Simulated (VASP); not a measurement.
These are rev-vdW-DF2, VASP's PBE PAW potentials (set 64) (plane waves; VASP 6.6.1) values and carry that method's errors.

VASP input:

KPOINTS:
```
K-points
0
Gamma
 13 13 7
```

File POSCAR:
```
Zr
1
    1.5839528535    -2.7434867668     0.0000000000
    1.5839528535     2.7434867668     0.0000000000
    0.0000000000     0.0000000000     5.1040757875
Zr
2
Direct
  0.3333330000   0.6666670000   0.2500000000
  0.6666670000   0.3333330000   0.7500000000
```

**INCAR**
```
# general
SYSTEM   = Zr
PREC     = Accurate
ENCUT    = 520
LREAL    = .FALSE.   # projection in real space or not
LASPH    = .TRUE.   # aspherical one-centre terms

# electronic loop
EDIFF    = 1E-7   # SCF stop (eV)
NELM     = 100   # most electronic steps
ALGO     = Normal
LMAXMIX  = 4

# smearing
ISMEAR   = 1
SIGMA    = 0.1

# functional
GGA      = MK
LUSE_VDW = .TRUE.
AGGAC    = 0.0
PARAM1   = 0.1234568
PARAM2   = 0.7114
ZAB_VDW  = -1.8867

# ions
IBRION   = 2   # conjugate gradients
NSW      = 30   # most ionic steps
ISIF     = 4
EDIFFG   = -0.01

# output
LWAVE    = .FALSE.
LCHARG   = .FALSE.
```

POTCAR, in this order: Zr_sv (PBE.64 set). Program: vasp_std.

Task: What will the output report for the number of irreducible k-points (NKPTS), largest plane-wave count, number of space-group operations, FFT grid (NGX, NGY, NGZ)?

Result: 
| Item | Value |
|---|---|
| number of irreducible k-points (NKPTS) | 84 |
| largest plane-wave count | 1210 |
| number of space-group operations | 24 |
| FFT grid (NGX, NGY, NGZ) | 24 × 24 × 40 |

The compound is Zr in the hcp structure. This cell is one point of a volume scan, at 0.97 of the reference volume. Symmetry was kept, so distortions that lower it aren't found.
